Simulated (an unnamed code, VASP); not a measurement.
## GeF2 (1T-GeF2, 2 layers, AA stacking) in two plane-wave programs

Aim: how closely do two programs agree when they are given the same cell, functional and k mesh? Of the first pair: The structure shown is the start of the unnamed-code relaxation below; VASP solves that cell, so the two are compared at the walk's first step.

Method: plane waves, with VASP 6.6.1 beside it; PBE with D3(BJ), in the unnamed code.

## Step 1: The starting structure

The cell holds 6 atoms: 4 F and 2 Ge. Its edges and angles: a = 2.413 Å, b = 2.413 Å, c = 24.403 Å, α = 90.0°, β = 90.0°, γ = 120.0°. Vacuum lies along c.

## Step 2: unnamed code: relaxation, PBE with D3(BJ)

The unnamed code runs on its default PAW (the set named soft_2) files.

The two programs are compared at the cell with which this relaxation starts, whose forces are those of its first step.

Input file input.yaml:

```yaml
crystal:
  lattice:
    - [2.41304, 0.0, 0.0]
    - [-1.20652, 2.0897539403, 0.0]
    - [0.0, 0.0, 24.4026417235]
  atoms:
    - { symbol: F, position: [0.6666666667, 0.3333333333, 0.3483229437] }
    - { symbol: Ge, position: [0.0, 0.0, 0.3903536567] }
    - { symbol: F, position: [0.3333333333, 0.6666666667, 0.4323843697] }
    - { symbol: F, position: [0.6666666667, 0.3333333333, 0.5676156303] }
    - { symbol: Ge, position: [0.0, 0.0, 0.6096463433] }
    - { symbol: F, position: [0.3333333333, 0.6666666667, 0.6516770563] }
kpoints:
  mp_grid: { grid: [12, 12, 1] }
hamiltonian:
  xc: pbe
  dispersion: d3bj
scf:
  occupations: { method: fermi_dirac, width: 0.05 }
  convergence: { dr2_threshold: 1.0e-08 }
efield:
  axis: 3
  dipole_correction: true
  ramp_position: 0.97
  ramp_width: 0.04
relax:
  f_tol: 0.01
  cell: { fix: [c, alpha, beta] }
output:
  write_potential: true
  write_density: true
  volumetric_format: npy
```

Started as:

```console
$ dft run input.yaml --threads 4 --pin off --max-ram 8192MiB --backend cpu --events-out ev --progress --plain --runs-dir out
```

Numbers of over 12 decimals in the logs are rounded to 6 here.

The log of the run:

```text
Warning: relax.cell: scf.convergence.dr2_threshold = 1e-8 eV is looser than the 6e-10 eV advised for a relaxation that steers and ends on the stress (1e-10 eV for each atom of the cell: 6). What an SCF threshold leaves in a stress goes as its square root, and in the free energy as the threshold itself, and one threshold admits the most on a small cell: [figures from the program's tests cut] Set scf.convergence.dr2_threshold to 6e-10 eV or tighter. The threshold is an SCF's pass mark: one that does not reach it within its budget of iterations ends unconverged, or closes short of it on a stop that the run arms, and scf.convergence.dr2_threshold's page says what that costs each kind of run
Engine: dft, aarch64-unknown-linux-gnu
Pseudopotentials: kind: paw
Pseudopotential: F, paw, valence charge 7, recommended cutoff 420 eV (normal), F.paw
Pseudopotential: Ge, paw, valence charge 14, recommended cutoff 420 eV (normal), Ge.paw
Functional definition: PBE
  parameter kappa = 0.804
  parameter beta = 0.066725
  exchange = pbe_x(kappa = kappa, mu = beta*pi^2/3)
  correlation = pbe_c(beta = beta)
Crystal: 6 atoms, lattice volume = 123.054 Å³
Basis set: ecut = 420 eV, 2331 PW (Γ), exchange–correlation on 36×36×360 points (8 copies of the dense FFT grid, shifted against one another)
Bands: 34, of which v1, the nominal top of the filled ones, is band 28 counted from 1 (27 counted from 0)
Symmetry: 6 space group operations
k-points: 19 of 144 (time reversal used)
Non-local potential: F, projectors of the file, l = 0: 2, l = 1: 2, l = 2: 1
Non-local potential: Ge, projectors of the file, l = 0: 2, l = 1: 2, l = 2: 3, l = 3: 1
PAW form: soft (Blöchl's): semilocal exchange-correlation on the pseudo side does not see the compensation charge
PAW one-centre angular grid: F, 110 points (default); XC on 64 Gauss nodes
PAW one-centre angular grid: Ge, 590 points (default); XC on 64 Gauss nodes
Initial density: superposition of atomic densities (neutral atoms: chi_scale 0, normalization atom), corrected by the library's trained network
Initial wavefunctions: pseudopotential atomic-orbital guess
Functional: x = pbe(κ = 0.804, μ = 0.219515), c = pbe(β = 0.066725)
SCF iter   1: F=—  HF=-11793.733004 eV  |F-HF|=—  |Δ(HF+E_count)|=         —  Δρ=2.04e-2  dr2=1.12e1  ethr=1.77e-3  p=-0.000 e·Å  D=-3.96e-4 V/Å  ΔV_dip=0.01 eV  dr2_dipole=4.46e-2  V_vac-E_F(+/−)=-1.09/-1.10 eV  ⟨swp⟩=9.6  Hψ=3620  notcnv=0
efield: sawtooth ramp at fractional position 0.9700 (set: `efield.ramp_position`, or a place that a band, a saddle search or an elastic batch's reference lends), width 0.0400; the density the first Hamiltonian is built on has a dipole p = -0.000 e·Å; the dipole correction subtracts the counter field D = -3.96e-4 V/Å, which shifts the + side's vacuum level by +0.01 eV against the − side's; the planar-averaged density in the ramp window peaks in size at 5.1e-5 e/Å³
preconditioner: auto → LDOS  [metal: Δε(μ)=0.041 eV  Ē_g=24.430 eV  σ=0.050 eV  W_gap=0.20  n_scr=18 (ndim 8)  ℏωp=25.0 eV  f_vac=0.628  D(μ)=2.33/eV (n_scr^D=14)  β→1.0]
SCF iter   2: F=—  HF=-11793.336461 eV  |F-HF|=—  |Δ(HF+E_count)|=   3.97e-1  Δρ=7.97e-3  dr2=1.50e0  ethr=1.77e-3  p=0.005 e·Å  D=7.73e-3 V/Å  ΔV_dip=-0.19 eV  dr2_dipole=1.39e-3  V_vac-E_F(+/−)=0.60/0.84 eV  ⟨swp⟩=3.3  Hψ=1005  notcnv=0  defer=16
SCF iter   3: F=—  HF=-11793.287093 eV  |F-HF|=—  |Δ(HF+E_count)|=   4.94e-2  Δρ=2.24e-3  dr2=6.42e-2  ethr=1.77e-3  p=0.006 e·Å  D=9.26e-3 V/Å  ΔV_dip=-0.23 eV  dr2_dipole=2.33e-6  V_vac-E_F(+/−)=1.59/1.87 eV  ⟨swp⟩=2.9  Hψ=951  notcnv=0  defer=14
SCF iter   4: F=—  HF=-11793.289132 eV  |F-HF|=—  |Δ(HF+E_count)|=   2.04e-3  Δρ=1.07e-3  dr2=2.47e-2  ethr=1.15e-4  p=0.000 e·Å  D=4.38e-4 V/Å  ΔV_dip=-0.01 eV  dr2_dipole=9.48e-5  V_vac-E_F(+/−)=1.09/1.11 eV  ⟨swp⟩=3.7  Hψ=1189  notcnv=0  defer=14
SCF iter   5: F=—  HF=-11793.308484 eV  |F-HF|=—  |Δ(HF+E_count)|=   1.94e-2  Δρ=1.24e-3  dr2=1.03e-1  ethr=4.41e-5  p=-0.003 e·Å  D=-4.24e-3 V/Å  ΔV_dip=0.10 eV  dr2_dipole=2.84e-5  V_vac-E_F(+/−)=0.70/0.57 eV  ⟨swp⟩=3.5  Hψ=1072  notcnv=0  defer=14  recentre
SCF iter   6: F=—  HF=-11793.307112 eV  |F-HF|=—  |Δ(HF+E_count)|=   1.37e-3  Δρ=7.53e-4  dr2=4.61e-2  ethr=4.41e-5  p=-0.006 e·Å  D=-8.82e-3 V/Å  ΔV_dip=0.22 eV  dr2_dipole=2.06e-4  V_vac-E_F(+/−)=0.75/0.49 eV  ⟨swp⟩=2.6  Hψ=761  notcnv=0  defer=14
SCF iter   7: F=—  HF=-11793.299774 eV  |F-HF|=—  |Δ(HF+E_count)|=   7.34e-3  Δρ=6.56e-4  dr2=2.67e-2  ethr=4.41e-5  p=-0.003 e·Å  D=-5.02e-3 V/Å  ΔV_dip=0.12 eV  dr2_dipole=4.99e-5  V_vac-E_F(+/−)=1.02/0.88 eV  ⟨swp⟩=2.5  Hψ=749  notcnv=0  defer=14
[...]
SCF 28 converged in 5 iterations: F = -11823.936042 eV  dr2 = 2.29e-9
relax step  28: F+E_penalty+E_count = -11823.93604154 eV  Δ(F+E_penalty+E_count) = -1.316e-3 eV  max|allowed force component| = 2.464e-3 eV/Å  Δτ_max = 0.0000 Å  P = -0.012 GPa  Ω = 275.633 Å³  fix = [c, alpha, beta]  reactions: c -0.006 GPa  stress off target by 1.49e-2 GPa on what of the cell is left free  SCF on the basis re-selected at this cell (its energy is not comparable with the rows above)  (5 SCF iters)
basis re-selected at this cell: Δ(F+E_penalty+E_count) = -1.316e-3 eV, ΔP = +0.002 GPa vs the last step (what re-selecting the basis moved, of the pressure what is left beyond the Pulay correction that the steps carried, after the strain that the cell walked since its last selection, with what the two solves' SCF thresholds leave and, on support functions, any second-order correction that the steps lacked; it is no m [...]
WARN: The output density's exchange-correlation potential varies sharply where the density is thin. Do not read a vacuum level from v_tot or v_xc, or from such a field of the output density. On a cell that repeats whose density bears no net charge and no dipole along the vacuum's axis use v_es (v_loc + v_h of the components); under efield.dipole_correction with no amplitude use v_es + v_field, which holds any externa [...]
dispersion: the relaxed geometry stands within reach of a switch of an atom's C6, across which e_disp changes (each atom's share, over what another start of this relaxation can change, by strains that relax.cell.fix and crystal.periodic leave, which move a neighbour at the mean distance by 0.05 Å at the most, and each atom moved with its periodic images by 0.025 Å at the most, and none along a coordinate that relax.c [...]
SCF converged after 5 iterations
Free energy (F): -11823.936042 eV
Harris-Foulkes:  -11823.936041 eV  (|F-HF|=2.70e-7)
Internal energy: -11823.936042 eV  (E = F + TS)
E sigma→0 (E₀):  -11823.936042 eV
Fermi energy:    -2.089621 eV
Dipole field:    D = 0.000002 V/Å  (p = 0.000002 e·Å, saw-weighted, corrected)
Work function:   Φ+ = 5.6889 eV   Φ− = 5.6889 eV
Levels:          The Fermi level and band energies are counted from a zero that moves with the ramp; work functions are not
--- Per-component energies (eV) ---
  E_band       = -936.294737
  E_kinetic    = 1036.151402
  E_local      = -53663.986092  (includes V_loc(G=0)·N_el)
  E_nonlocal   = 1114.307981
  E_hartree    = 25982.684099
  E_xc         = -467.586822
  E_vxc        = -533.516925  (∫ρ·V_xc dr)
  E_paw        = -4822.137669  (= ΣΔE_a)
  E_vpaw       = -854.634279  (= ΣTr[D̂ρ^β])
  E_aug_tail   = 0.009020  (compensation charges beyond the density's cutoff)
  E_efield     = 0.000000  (sawtooth field / dipole correction)
  E_vefield    = -0.000021  (∫n·V_field dr)
  E_ewald      = 18997.157600
  E_disp       = -0.535560  (pairwise vdW)
  E_smearing   = -0.000000  (= −TS)
  E_closure    = 0.000000  (closes the sum)
  Σ components = -11823.936042   (vs F -11823.936042, Δ=0.00e0)
--- Forces (eV/Å), atoms counted from 1 ---
  atom   1  F     -0.00000000    -0.00000000     0.00217831
  atom   2  Ge    -0.00000000    -0.00000000    -0.00027719
  atom   3  F      0.00000000     0.00000000    -0.00246415
  atom   4  F     -0.00000000    -0.00000000     0.00246304
  atom   5  Ge     0.00000000     0.00000000     0.00027877
  atom   6  F      0.00000000     0.00000000    -0.00217850
  max |Σ_I F_I| component: 2.80e-7 eV/Å
--- Stress (GPa, compression-positive) ---
       -0.014851       0.000000      -0.000000
        0.000000      -0.014851      -0.000000
       -0.000000      -0.000000      -0.006020
  P = ⅓ Tr σ = -0.0119 GPa (-0.119 kbar)
--- Band table (eV; the first three rows and the last of 19) ---
  k-point 0: bands = [... 24 lower, -6.2696, -5.8382, -5.4617, -4.9411, -0.8733, -0.3099, 2.9641, 2.9641, ... 2 higher]
  k-point 1: bands = [... 24 lower, -6.1224, -5.8032, -5.2684, -4.8536, -0.7525, -0.1864, 2.6831, 2.7629, ... 2 higher]
  k-point 2: bands = [... 24 lower, -5.9930, -5.7704, -4.8301, -4.6117, -0.4356, 0.1366, 2.1609, 2.3700, ... 2 higher]
  k-point 18: bands = [... 24 lower, -5.8831, -5.8831, -3.4349, -3.3914, 1.3888, 1.9553, 2.2311, 2.2311, ... 2 higher]
--- Relaxed structure (23 steps of the walk, 22 accepted, 5 SCFs on fresh bases) ---
  F+E_penalty+E_count = -11823.93604154 eV   max|allowed force component| = 2.464e-3 eV/Å   (the final SCF, on the basis selected at the relaxed cell)
  cell:  # Å, volume = 275.6331 Å³
    - [3.611453, 0, 0]
    - [-1.805726, 3.127610, 0]
    - [0, 0, 24.4026417235]
  atoms:
    - { symbol: F, position: [0.666667, 0.333333, 0.370382] }
    - { symbol: Ge, position: [1.5405972574288968e-17, 0, 0.410936] }
    - { symbol: F, position: [0.333333, 0.666667, 0.451283] }
    - { symbol: F, position: [0.666667, 0.333333, 0.548717] }
    - { symbol: Ge, position: [-1.5405981569709292e-17, 0, 0.589064] }
    - { symbol: F, position: [0.333333, 0.666667, 0.629618] }
```

The job ended after 90 s (4 threads of Arm Neoverse V1, shared host; peak memory 0.63 GiB).

## Step 3: VASP: single point, PBE with D3(BJ), start cell, pair 1

The same cell, functional, mesh and smearing now go to VASP, with its own data sets.

Lines of VASP's logs that name or quote its potential files are left out.

Input file INCAR:

```
SYSTEM = GeF2
PREC = Accurate
ENCUT = 520
EDIFF = 1E-06
NELM = 120
ISMEAR = -1
SIGMA = 0.05
LREAL = .FALSE.
ALGO = Normal
GGA = PE
IVDW = 12
NBANDS = 34
LORBIT = 11
LWAVE = .FALSE.
LCHARG = .FALSE.
ISIF = 2
LDIPOL = .TRUE.
IDIPOL = 3
DIPOL = 0.5 0.5 0.5
LVHAR = .TRUE.
LASPH = .TRUE.
GGA_COMPAT = .FALSE.
EFERMI = MIDGAP
NELMDL = -8
KPAR = 2
```

Input file POSCAR:

```
GeF2
1.0
    2.4130400000      0.0000000000      0.0000000000
   -1.2065200000      2.0897540000      0.0000000000
    0.0000000000      0.0000000000     24.4026420000
F Ge
4 2
Direct
    0.6666666667      0.3333333333      0.3483229398
    0.3333333333      0.6666666667      0.4323843705
    0.6666666667      0.3333333333      0.5676156295
    0.3333333333      0.6666666667      0.6516770602
    0.0000000000      0.0000000000      0.3903536552
    0.0000000000      0.0000000000      0.6096463448
```

Input file KPOINTS:

```
Automatic mesh
0
Gamma
12 12 1
0 0 0
```

PAW data sets: F and Ge_d (PBE family, release 64).

Started as:

```console
$ mpirun -np 2 vasp_std
```

The log of the run:

```text
[banner, memory and clock lines left out]
running    2 mpi-ranks, on    1 nodes
 distrk:  each k-point on    1 cores,    2 groups
 distr:  one band on    1 cores,    1 groups

 POSCAR found type information on POSCAR F Ge
 POSCAR found :  2 types and       6 ions
 LDA part: xc-table for (Slater+PW92), standard interpolation
 POSCAR, INCAR and KPOINTS ok, starting setup
 FFT: planning ... GRIDC
 FFT: planning ... GRID_SOFT
 FFT: planning ... GRID
 WAVECAR not read
 entering main loop
       N       E                     dE             d eps       ncg     rms          rms(c)
DAV:   1     0.836220013729E+03    0.83622E+03   -0.30676E+04  1738   0.345E+03
DAV:   2     0.136379608600E+03   -0.69984E+03   -0.68049E+03  1540   0.103E+03
DAV:   3     0.908813439812E+01   -0.12729E+03   -0.12459E+03  1664   0.250E+02
DAV:   4     0.953556348819E+00   -0.81346E+01   -0.81096E+01  1558   0.763E+01
DAV:   5     0.691687625927E+00   -0.26187E+00   -0.26164E+00  1718   0.129E+01
DAV:   6     0.682509624415E+00   -0.91780E-02   -0.91765E-02  1786   0.206E+00
DAV:   7     0.682339295375E+00   -0.17033E-03   -0.17031E-03  1874   0.259E-01
DAV:   8     0.682334255816E+00   -0.50396E-05   -0.50396E-05  1778   0.418E-02    0.165E+01
DAV:   9     0.398769580221E+01    0.33054E+01   -0.95283E+00  1982   0.352E+01    0.776E+00
DAV:  10     0.409239732641E+01    0.10470E+00   -0.12357E+00  1578   0.964E+00    0.365E+00
DAV:  11     0.411471701186E+01    0.22320E-01   -0.19347E-01  1998   0.718E+00    0.583E-01
DAV:  12     0.411701611729E+01    0.22991E-02   -0.45302E-02  2016   0.305E+00    0.186E-01
DAV:  13     0.411724979661E+01    0.23368E-03   -0.33317E-03  1954   0.753E-01    0.113E-01
DAV:  14     0.411713893703E+01   -0.11086E-03   -0.10635E-03  1806   0.323E-01    0.336E-02
[...]
DAV:  19     0.411679459789E+01   -0.26399E-04   -0.13657E-05  1284   0.203E-02    0.323E-03
DAV:  20     0.411676822165E+01   -0.26376E-04   -0.13638E-05  1228   0.107E-02    0.214E-03
DAV:  21     0.411674662556E+01   -0.21596E-04   -0.11899E-05  1072   0.977E-03    0.143E-03
DAV:  22     0.411673209426E+01   -0.14531E-04   -0.83228E-06  1078   0.501E-03    0.109E-03
DAV:  23     0.411672468732E+01   -0.74069E-05   -0.29708E-06   938   0.428E-03    0.566E-04
DAV:  24     0.411672068855E+01   -0.39988E-05   -0.11582E-06   946   0.219E-03    0.380E-04
DAV:  25     0.411671961064E+01   -0.10779E-05   -0.22922E-07   948   0.179E-03    0.153E-04
DAV:  26     0.411671936120E+01   -0.24944E-06   -0.11491E-07   920   0.153E-03
   1 F= 0.31400637E+01 E0= 0.31495017E+01  d E =-.188760E-01
```

(Part 1 of 2 ends here.)

[Lines on the potential files, build, host, timing and source positions are cut from VASP's logs without a mark.]

[Logs are printed without paths, hosts, clocks, repeated set-up lines and the standing remarks that a program may print on its own settings, such as how far it seeks lower states.]

[Hosts, paths, dates, database ids (printed as entryN), source tags and the programs' standing remarks are cut or masked in the printed files.]

[VASP runs that did not converge can be left out without a line of their own.]
